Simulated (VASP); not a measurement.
Consider the following.

```yaml
crystal:
  lattice:
    - [3.85034, 0.00000, 0.00000]
    - [0.00000, 3.85034, 0.00000]
    - [0.00000, 0.00000, 3.85034]
  atoms:
    - { symbol: Tl, position: [0.00000, 0.00000, 0.00000] }
    - { symbol: Br, position: [0.50000, 0.50000, 0.50000] }
```

These are vdW-DF-cx, VASP's PBE PAW potentials (set 64) (plane waves; VASP 6.6.1) values and carry that method's errors. Settings: 520 eV cut-off, 7×7×7 Γ-centred mesh, Gaussian smearing of 0.050 eV, potentials Tl_d Br.

**Question.** Give the stress tensor in GPa (positive for a compressed cell).

**Answer.** 
```
1.86  0.00  0.00
0.00  1.86  0.00
0.00  0.00  1.86
```
The pressure is its mean diagonal, 1.86 GPa.

The compound is TlBr in the CsCl type structure. This cell is one point of a volume scan, at 0.94 of the reference volume.
